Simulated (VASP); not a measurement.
VASP runs on Mo (bcc, strained to an orthorhombic cell) share one base input (PBE GGA, plane waves, VASP's PBE PAW potentials (set 64)) and change the settings named in each case.

POSCAR:
```
Mo
1
   -1.5534930000     1.5895540000     1.5311130000
    1.5534930000    -1.5895540000     1.5311130000
    1.5534930000     1.5895540000    -1.5311130000
Mo
1
Direct
  0.0000000000   0.0000000000   0.0000000000
```

INCAR:
```
ALGO = Normal
EDIFF = 1E-6
ENCUT = 400
GGA = PE
ISIF = 2
ISMEAR = 1
LASPH = T
LCHARG = F
LMAXMIX = 4
LREAL = F
LWAVE = F
NELM = 100
PREC = Accurate
SIGMA = 0.1
SYSTEM = Mo
```

### KPOINTS
```
Automatic mesh
0
Gamma
15 15 15
0 0 0
```

POTCAR, in this order: Mo_sv (PBE.64 set). Program: vasp_std.

```json
[
 {"change": "base run", "pressure (GPa)": "12.29", "electronic steps": "11"},
 {"change": "ALGO = Fast", "pressure (GPa)": "12.31", "electronic steps": "12"},
 {"change": "ALGO = VeryFast", "pressure (GPa)": "12.27", "electronic steps": "18"},
 {"change": "ALGO = All", "pressure (GPa)": "12.28", "electronic steps": "15"},
 {"change": "ALGO = Damped", "pressure (GPa)": "[?]", "electronic steps": "[?]"},
 {"change": "ALGO = Conjugate", "pressure (GPa)": "12.28", "electronic steps": "15"}
]
```

Task: Some entries are withheld; supply them.

Result: 
- ALGO = Damped, pressure (GPa): 12.20
- ALGO = Damped, electronic steps: 20

The crystal is bcc Mo with its lattice strained to orthorhombic symmetry (Immm), one atom per primitive cell. The cell was held fixed, not relaxed. All six runs reach the same energy, -10.89178 eV, so the small differences in pressure are what remains at the stopping threshold, not a physical effect of the algorithm.
